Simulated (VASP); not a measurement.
**GeS2 (space group I-42d): computed properties**

Calculation: r2SCAN meta-GGA, VASP's PBE PAW potentials (set 64) (plane waves; VASP).

```yaml
space_group: I-42d (122)
cell: a = b = 5.6522 Å, c = 9.0119 Å, α = β = γ = 90.00°
volume_per_atom: 23.99 Å³/atom
band gap (over mesh and band path): 2.96 eV
smallest direct gap (over mesh and band path): 3.16 eV
band_edge_character: indirect, Γ to M-S at 0.40
density: 3.15 g/cm³
```

```xyz
6
Lattice="-2.8261 2.8261 4.5060 2.8261 -2.8261 4.5060 2.8261 2.8261 -4.5060" Properties=species:S:1:pos:R:3 pbc="T T T"
Ge     0.0000     0.0000     0.0000
Ge     0.0000     2.8261     2.2530
S      1.4131     1.5275     3.3795
S      1.5275    -1.4131     5.6325
S      1.4131     1.2986    -1.1265
S      1.2986     4.2392     1.1265
```

The path is coarsely sampled, so an indirect gap can come out somewhat too large.

The structure comes from a computed database's GeS2 entry (I-42d); how it stands against other phases isn't given here. It was relaxed first. Symmetry was kept, so distortions that lower it aren't found.
